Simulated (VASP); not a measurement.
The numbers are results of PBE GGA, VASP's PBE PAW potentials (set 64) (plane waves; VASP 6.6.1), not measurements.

A VASP calculation is set up with these files.

File POSCAR:
```
TaC
1
   -0.0000000000     2.2392880874     2.2392880874
    2.2392880874     0.0000000000     2.2392880874
    2.2392880874     2.2392880874     0.0000000000
Ta C
1 1
Direct
  0.0000000000   0.0000000000   0.0000000000
  0.5446570500   0.4553429500   0.4553429500
```

File KPOINTS:
```
Automatic mesh
0
gamma
14 14 14
0 0 0
```

### INCAR
```
SYSTEM = TaC
PREC = Accurate
ENCUT = 600
EDIFF = 1E-7
NELM = 100
ALGO = Normal
LREAL = .FALSE.
LASPH = .TRUE.
ISMEAR = 1
SIGMA = 0.1
GGA = PE
LMAXMIX = 6
LWAVE = .FALSE.
LCHARG = .FALSE.
ISIF = 2
```

POTCAR, in this order: Ta_pv C (PBE.64 set). Program: vasp_std.

What VASP printed:

File OUTCAR:
```
 ion  position               nearest neighbor table
   1  0.000  0.000  0.000-   2 2.04   2 2.25   2 2.25   2 2.25   2 2.25   2 2.44
   2  0.545  0.455  0.455-   1 2.04   1 2.25   1 2.25   1 2.25   1 2.25   1 2.44
  LATTYP: Found a face centered cubic cell.
 ALAT       =     4.4785761748
 Subroutine PRICEL returns:
 Original cell was already a primitive cell.
 Subroutine GETGRP returns: Found  8 space group operations
The static configuration has the point symmetry C_4v.
The dynamic configuration has the point symmetry C_4v.
 Subroutine INISYM returns: Found  8 space group operations
 Subroutine IBZKPT returns following result:
 Found    244 irreducible k-points:

 Following reciprocal coordinates:
            Coordinates               Weight
  0.000000  0.000000  0.000000      1.000000
  0.071429  0.000000  0.000000      8.000000
  0.142857  0.000000  0.000000      8.000000
  0.214286  0.000000  0.000000      8.000000
  0.285714  0.000000  0.000000      8.000000
  0.357143  0.000000  0.000000      8.000000
  0.428571  0.000000  0.000000      8.000000
  0.500000  0.000000  0.000000      4.000000
  0.071429  0.071429  0.000000      4.000000
  0.000000  0.071429  0.071429      2.000000
  0.142857  0.071429  0.000000     16.000000
  0.000000  0.142857  0.071429      8.000000
  0.214286  0.071429  0.000000     16.000000
  0.000000  0.214286  0.071429      8.000000
  0.285714  0.071429  0.000000     16.000000
  0.000000  0.285714  0.071429      8.000000
  0.357143  0.071429  0.000000     16.000000
  0.000000  0.357143  0.071429      8.000000
  0.428571  0.071429  0.000000     16.000000
  0.000000  0.428571  0.071429      8.000000
  0.500000  0.071429  0.000000     16.000000
  0.000000  0.500000  0.071429      8.000000
 -0.428571  0.071429  0.000000     16.000000
  0.000000 -0.428571  0.071429      8.000000
 -0.357143  0.071429  0.000000     16.000000
  0.000000 -0.357143  0.071429      8.000000
 -0.285714  0.071429  0.000000     16.000000
  0.000000 -0.285714  0.071429      8.000000
 -0.214286  0.071429  0.000000     16.000000
  0.000000 -0.214286  0.071429      8.000000
 -0.142857  0.071429  0.000000     16.000000
  0.000000 -0.142857  0.071429      8.000000
 -0.071429  0.071429  0.000000      8.000000
  0.000000 -0.071429  0.071429      4.000000
  0.142857  0.142857  0.000000      4.000000
  0.000000  0.142857  0.142857      2.000000
  0.214286  0.142857  0.000000     16.000000
  0.000000  0.214286  0.142857      8.000000
  0.285714  0.142857  0.000000     16.000000
  0.000000  0.285714  0.142857      8.000000
   k-points           NKPTS =    244   k-points in BZ     NKDIM =    244   number of bands    NBANDS=     11
   number of dos      NEDOS =    301   number of ions     NIONS =      2
   total plane-waves  NPLWV =  21952
   dimension x,y,z NGX =    28 NGY =   28 NGZ =   28
   dimension x,y,z NGXF=    56 NGYF=   56 NGZF=   56
   ions per type =               1   1
   PREC   = accura    normal or accurate (medium, high low for compatibility)
   ISTART =      0    job   : 0-new  1-cont  2-samecut
   ICHARG =      2    charge: 1-file 2-atom 10-const
   ISPIN  =      1    spin polarized calculation?
   LNONCOLLINEAR =      F non collinear calculations
   LSORBIT =      F    spin-orbit coupling
   INIWAV =      1    electr: 0-lowe 1-rand  2-diag
   ENCUT  =  600.0 eV  44.10 Ry    6.64 a.u.   6.32  6.32  6.32*2*pi/ulx,y,z
   NELM   =    100;   NELMIN=  2; NELMDL= -5     # of ELM steps
   EDIFF  = 0.1E-06   stopping-criterion for ELM
   LREAL  =      F    real-space projection
   NLSPLINE    = F    spline interpolate recip. space projectors
   LMAXMIX     =    6 max onsite mixed and CHGCAR
...
```

File OSZICAR:
```
       N       E                     dE             d eps       ncg     rms          rms(c)
DAV:   1     0.859615891666E+02    0.85962E+02   -0.89754E+03  5368   0.149E+03
DAV:   2    -0.217977490944E+02   -0.10776E+03   -0.10355E+03  6148   0.338E+02
DAV:   3    -0.253971723842E+02   -0.35994E+01   -0.35135E+01  6901   0.548E+01
DAV:   4    -0.254487352343E+02   -0.51563E-01   -0.51009E-01  6370   0.608E+00
DAV:   5    -0.254495690931E+02   -0.83386E-03   -0.83303E-03  6933   0.621E-01    0.251E+01
DAV:   6    -0.220336514376E+02    0.34159E+01   -0.16467E+01  5893   0.322E+01    0.950E+00
DAV:   7    -0.219809426813E+02    0.52709E-01   -0.34131E-01  6374   0.540E+00    0.583E+00
DAV:   8    -0.219573560485E+02    0.23587E-01   -0.73995E-02  5994   0.257E+00    0.435E-01
DAV:   9    -0.219555451782E+02    0.18109E-02   -0.13275E-02  6214   0.762E-01    0.181E-01
DAV:  10    -0.219553625591E+02    0.18262E-03   -0.14376E-03  6200   0.373E-01    0.287E-02
DAV:  11    -0.219553568924E+02    0.56668E-05   -0.47209E-05  6496   0.782E-02    0.175E-02
DAV:  12    -0.219553551706E+02    0.17218E-05   -0.51181E-06  6403   0.235E-02    0.476E-03
DAV:  13    -0.219553550250E+02    0.14561E-06   -0.19780E-07  4996   0.541E-03    0.121E-03
DAV:  14    -0.219553550315E+02   -0.65788E-08   -0.12089E-08  3059   0.136E-03
   1 F= -.21955355E+02 E0= -.21955406E+02  d E =0.153985E-03
```

**OUTCAR**
```
------------------------ aborting loop because EDIFF is reached ----------------------------------------
  FORCE on cell =-STRESS in cart. coord.  units (eV):
  Direction    XX          YY          ZZ          XY          YZ          ZX
  --------------------------------------------------------------------------------------
  Total        2.7027777     -0.1097140     -0.1097140     -0.0000000      0.0000000     -0.0000000
  in kB      192.8239602     -7.8273157     -7.8273157     -0.0000000      0.0000000     -0.0000000
  external PRESSURE =      59.0564430 kB  Pullay stress =       0.0000000 kB
  volume of cell :       22.46
      direct lattice vectors                 reciprocal lattice vectors
     0.000000000  2.239288087  2.239288087    -0.223285250  0.223285250  0.223285250
     2.239288087  0.000000000  2.239288087     0.223285250 -0.223285250  0.223285250
     2.239288087  2.239288087  0.000000000     0.223285250  0.223285250 -0.223285250
 POSITION                                       TOTAL-FORCE (eV/Angst)
 -----------------------------------------------------------------------------------
      0.00000      0.00000      0.00000        -2.602133      0.000000      0.000000
      2.03929      2.23929      2.23929         2.602133      0.000000      0.000000
 -----------------------------------------------------------------------------------
    total drift:                                0.000009      0.000000      0.000000
  FREE ENERGIE OF THE ION-ELECTRON SYSTEM (eV)
  ---------------------------------------------------
  free  energy   TOTEN  =       -21.9553550315 eV

  energy  without entropy=      -21.9555090166  energy(sigma->0) =      -21.95540636
```
(Selected blocks of OUTCAR.)

The compound is TaC in the rock salt structure. This cell was strained or had an atom moved on purpose. The electron count is odd and the run is not spin-polarised, which forces a metal.
